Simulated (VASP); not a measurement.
Output of a VASP run:

OSZICAR:
```
       N       E                     dE             d eps       ncg     rms          rms(c)
DAV:   1     0.186205308445E+03    0.18621E+03   -0.11491E+04  1120   0.133E+03
DAV:   2    -0.108627588382E+02   -0.19707E+03   -0.19511E+03  1456   0.305E+02
DAV:   3    -0.224141372954E+02   -0.11551E+02   -0.11534E+02  2056   0.727E+01
DAV:   4    -0.227524437596E+02   -0.33831E+00   -0.33825E+00  1584   0.102E+01
DAV:   5    -0.227627350739E+02   -0.10291E-01   -0.10291E-01  1864   0.147E+00    0.157E+01
DAV:   6    -0.205255974926E+02    0.22371E+01   -0.92517E+00  1320   0.169E+01    0.845E+00
DAV:   7    -0.204926465706E+02    0.32951E-01   -0.67375E-01  1776   0.497E+00    0.398E+00
DAV:   8    -0.205007727907E+02   -0.81262E-02   -0.10123E-01  1560   0.221E+00    0.638E-01
DAV:   9    -0.205015524518E+02   -0.77966E-03   -0.13900E-02  1640   0.810E-01    0.484E-01
DAV:  10    -0.205015166850E+02    0.35767E-04   -0.18523E-03  1536   0.310E-01    0.201E-01
DAV:  11    -0.205013822164E+02    0.13447E-03   -0.50749E-04  1432   0.173E-01    0.536E-02
DAV:  12    -0.205013314560E+02    0.50760E-04   -0.16744E-04  1576   0.887E-02    0.415E-02
DAV:  13    -0.205013218995E+02    0.95564E-05   -0.14686E-05  1608   0.263E-02    0.591E-03
DAV:  14    -0.205013215201E+02    0.37945E-06   -0.13623E-06  1768   0.785E-03    0.276E-03
DAV:  15    -0.205013214864E+02    0.33689E-07   -0.59516E-08  1168   0.204E-03
   1 F= -.20501321E+02 E0= -.20501321E+02  d E =0.000000E+00
```

**OUTCAR**
```
------------------------ aborting loop because EDIFF is reached ----------------------------------------
  FORCE on cell =-STRESS in cart. coord.  units (eV):
  Direction    XX          YY          ZZ          XY          YZ          ZX
  --------------------------------------------------------------------------------------
  Total       -0.0925597     -0.0925597      0.0496765      0.0000000      0.0000000      0.0000000
  in kB       -1.6691274     -1.6691274      0.8958154      0.0000000      0.0000000      0.0000000
  external PRESSURE =      -0.8141464 kB  Pullay stress =       0.0000000 kB
  volume of cell :       88.85
      direct lattice vectors                 reciprocal lattice vectors
     1.862383580 -3.225743006  0.000000000     0.268473157 -0.155003049  0.000000000
     1.862383580  3.225743006  0.000000000     0.268473157  0.155003049  0.000000000
     0.000000000  0.000000000  7.394590954     0.000000000  0.000000000  0.135233985
 POSITION                                       TOTAL-FORCE (eV/Angst)
 -----------------------------------------------------------------------------------
      0.00000      0.00000      0.00000         0.000000      0.000000      0.000000
      1.86238      1.07525      1.44529         0.000000     -0.000000      0.009616
      1.86238     -1.07525      5.94930        -0.000000      0.000000     -0.009616
 -----------------------------------------------------------------------------------
    total drift:                                0.000000     -0.000000      0.000000
  FREE ENERGIE OF THE ION-ELECTRON SYSTEM (eV)
  ---------------------------------------------------
  free  energy   TOTEN  =       -20.5013214864 eV

  energy  without entropy=      -20.5013214864  energy(sigma->0) =      -20.50132149

 total charge

# of ion       s       p       d       tot
------------------------------------------
    1        2.166   6.020   1.388   9.574
    2        1.345   2.419   0.000   3.764
    3        1.345   2.419   0.000   3.764
--------------------------------------------------
tot          4.856  10.858   1.388  17.102

 Electric field gradients after diagonalization (V/A^2)
 (convention: |V_zz| > |V_xx| > |V_yy|)
----------------------------------------------------------------------
 ion       V_xx      V_yy      V_zz     asymmetry (V_yy - V_xx)/ V_zz
----------------------------------------------------------------------
   1       1.393     1.393    -2.786       0.000
   2       2.003     2.003    -4.006       0.000
   3       2.003     2.003    -4.006       0.000
```
(Selected blocks of OUTCAR.)

File POSCAR:
```
ZrS2
1
    1.8623835796    -3.2257430062     0.0000000000
    1.8623835796     3.2257430062     0.0000000000
    0.0000000000     0.0000000000     7.3945909537
Zr S
1 2
Direct
  0.0000000000   0.0000000000   0.0000000000
  0.3333330000   0.6666670000   0.1954518016
  0.6666670000   0.3333330000   0.8045481984
```

Problem. Write an INCAR and KPOINTS that could have produced this output.

Solution. This is not unique; one that fits is the input of the run itself, RPBE GGA, plane waves, VASP's PBE PAW potentials (set 64).

KPOINTS:
```
Automatic
0
Gamma
 8 8 4
0 0 0
```

**INCAR**
```
SYSTEM = ZrS2
PREC = Accurate
ENCUT = 520
EDIFF = 1E-7
NELM = 100
ALGO = Normal
LREAL = .FALSE.
LASPH = .TRUE.
ISMEAR = -5
GGA = RP
LMAXMIX = 4
LWAVE = .FALSE.
LCHARG = .TRUE.
LORBIT = 11
NEDOS = 601
ISIF = 2
LEFG = .TRUE.
```

POTCAR, in this order: Zr_sv S (PBE.64 set). Program: vasp_std.

Without a dispersion term in the relaxation, distances and binding between the weakly bound layers, chains or molecules are unreliable, and so is what depends on them.

The compound is ZrS2 in the 1T layered structure. It was relaxed first, which changed the volume by +32 %.
